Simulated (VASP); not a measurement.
Method: PBE GGA, VASP's PBE PAW potentials (set 64) (plane waves; VASP).

A VASP calculation is set up with these files.

File KPOINTS:
```
Automatic mesh
0
Gamma
4 4 4
0 0 0
```

### POSCAR
```
Sb2Te3
1
    2.1151610000     1.2211890000    10.4113420000
   -2.1151610000     1.2211890000    10.4113420000
    0.0000000000    -2.4423780000    10.4113420000
Sb Te
2 3
Direct
  0.6042000000   0.6042000000   0.6042000000
  0.3958000000   0.3958000000   0.3958000000
  0.7825430000   0.7825430000   0.7825430000
  0.2174570000   0.2174570000   0.2174570000
  0.0000000000   0.0000000000   0.0000000000
```

INCAR:
```
SYSTEM=Sb2Te3
PREC=Accurate; ENCUT=300; LREAL=F
LASPH=T
EDIFF=1E-6; NELM=100; ALGO=Normal
LMAXMIX=4
ISMEAR=0; SIGMA=0.05
GGA=PE
ISIF=2
LWAVE=F; LCHARG=F
```

POTCAR, in this order: Sb Te (PBE.64 set). Program: vasp_std.

Unless said otherwise, spin-orbit coupling is left out, though it shifts the bands of the heavy elements here.

Task: Predict the energy per atom (σ→0), pressure, largest force, band gap (on the k-mesh).

Result: 
- energy per atom (σ→0): -3.657 eV/atom
- band gap (on the k-mesh): 0.27 eV
- pressure: 3.38 GPa
- largest force: 0.433 eV/Å

File OSZICAR:
```
...
DAV:   8    -0.182828898420E+02    0.57362E-02   -0.36256E-02   610   0.112E+00    0.617E-01
DAV:   9    -0.182826124945E+02    0.27735E-03   -0.55996E-03   582   0.331E-01    0.386E-01
DAV:  10    -0.182828396977E+02   -0.22720E-03   -0.64936E-04   522   0.146E-01    0.124E-01
DAV:  11    -0.182828451196E+02   -0.54219E-05   -0.28933E-04   652   0.933E-02    0.297E-02
DAV:  12    -0.182828521020E+02   -0.69824E-05   -0.58267E-05   628   0.395E-02    0.281E-02
DAV:  13    -0.182828546499E+02   -0.25478E-05   -0.39488E-06   546   0.118E-02    0.130E-02
DAV:  14    -0.182828542837E+02    0.36616E-06   -0.23584E-06   426   0.945E-03
   1 F= -.18282854E+02 E0= -.18282854E+02  d E =-.488100E-06
```

The structure comes from a computed database's Sb2Te3 entry; how it stands against other phases isn't given here. The cell was not relaxed at this level. The k-mesh is coarse (spacing up to 0.43 per Å, 2π included), so the numbers may not be converged in it.
